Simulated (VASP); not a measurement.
# BI₃: constrained molecular dynamics

BI₃, molecule in box, 4 atoms in the cell. PBE, constrained or biased molecular dynamics; PAW potentials I, B (PBE set).

Held coordinates: R 4 1.

## Input

INCAR:
```
  PREC = Normal
  EDIFF = 1E-5
  LREAL = False
  ALGO = Normal
  NELMIN = 4
  ISYM = 0
  LWAVE = False
  LCHARG = False
  IBRION = 0
  ISIF = 2
  TEBEG = 350
  POTIM = 1.0
  RANDOM_SEED = 591283 0 0
  ENCUT = 320
  ISMEAR = 0
  SIGMA = 0.02
  MDALGO = 2
  SMASS = 0
  LBLUEOUT = True
  NSW = 40
```

KPOINTS:
```
k-points
0
Gamma
  1 1 1
```

ICONST:
```
R 4 1 0
R 4 2 7
A 1 4 2 7
M 4 1 2 7
P 4 1 4 2 7
W 4 1 2.53 9 14 7
cX 4 7
X 1 7
```

POSCAR:
```
BI3
1.0
    9.5000000000      0.0000000000      0.0000000000
    0.0000000000      8.5000000000      0.0000000000
    0.0000000000      0.0000000000      9.5000000000
I B
3 1
Direct
    0.3323526300      0.4505647000      0.6692684200
    0.6676473700      0.3669058800      0.4960157900
    0.4146684200      0.6330941200      0.3307315800
    0.4715526300      0.4835176500      0.4986684200
```

Commands:
```
cat potpaw_PBE.64/I/POTCAR potpaw_PBE.64/B/POTCAR > POTCAR
mpirun -np 1 vasp_gam > vasp.out
```

## Result

- Mean force dA/dxi (eV per unit): -0.21

The thermostat is set to 350 K; after its first fifth the run averages 367 K.

The constraints are off by 4.9e-06 at most, with SHAKETOL = 1e-05.

ICONST:
```
R 4 1 0
R 4 2 7
A 1 4 2 7
M 4 1 2 7
P 4 1 4 2 7
W 4 1 2.53 9 14 7
cX 4 7
X 1 7
```

REPORT:
```
MDALGO =   2
               SCALING =       0
                 CNEXP =     9.000   14.000
           EQUI_REGIME =      0
          SHAKEMAXITER =      1000
              SHAKETOL =   0.100000E-04
          SHAKETOLSOFT =   0.100000E-04
              SHAKESCA =    2.00000000
           RANDOM_SEED =            591283                0                0

   original number of atomic DOF:          9
   number of independent constraints:      1
   number of active DOF:                   8

========================================
         MD step No.       1
========================================

  Atomic velocities initialized by STEP_tb

  >Monit_coord
   mc> R          2.11033
   mc> A          2.09436
   mc> M          1.05522
   mc> P          1.00004
   mc> W          0.87344
   mc> cX         4.47975
   mc> X          0.33235

  SHAKE converged in   12 steps

  >Const_coord
   cc> R    2.11042   2.11041 -0.418635E-05

  >Blue_moon
        lambda        |z|^(-1/2)    GkT           |z|^(-1/2)*(lambda+GkT)
   b_m>  0.884823E+01  0.315631E+01 -0.221297E-13  0.279278E+02

  >Energies
                    E_tot             E_pot             E_kin               EPS                ES
[... 57 lines left out ...]
   mc> M          0.98140
   mc> P          0.96383
   mc> W          0.87344
   mc> cX         4.42317
   mc> X          0.32305

  SHAKE converged in    8 steps

  >Const_coord
   cc> R    2.11042   2.11042  0.336050E-05

  >Blue_moon
        lambda        |z|^(-1/2)    GkT           |z|^(-1/2)*(lambda+GkT)
   b_m> -0.440665E+00  0.315631E+01  0.165485E-13 -0.139088E+01

  >Energies
                    E_tot             E_pot             E_kin               EPS                ES
   e_b>   -0.11303053E+02   -0.11326480E+02    0.79129357E-01    0.70754024E-05   -0.55519871E-01

  >Temperature
               T_sim     T_inst
   tmprt>    350.000    229.563

  >Thermostat:
           s(n+1) sdot(n+1)      s(n)   sdot(n)        Qs
   s_b>  -0.23116  -0.00293  -0.23010   0.00080   0.00235

           RANDOM_SEED =            591283               24                0
```

Limits: the run is only 0.04 ps long, so its averages are rough.

VASP 6.6.1 took 128 s on 1 core (Intel Xeon Platinum 8259CL @ 2.50GHz (Skylake/Cascade Lake)), a shared host.
